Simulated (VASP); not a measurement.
These are r2SCAN meta-GGA, VASP's PBE PAW potentials (set 64) (plane waves; VASP 6.6.1) values and carry that method's errors. Each cell was relaxed at this level, without spin-orbit coupling.

Problem. Which of these comes out without a gap?
A. BaS3, P-42_1m (113)
B. BeS, F-43m (216)
C. RuAl, Pm-3m (221)
D. MgO, Fm-3m (225)

Solution. C, RuAl, Pm-3m (221). The others have gaps of 3.61 eV (BeS, F-43m (216)), 1.74 eV (BaS3, P-42_1m (113)), 5.73 eV (MgO, Fm-3m (225)).
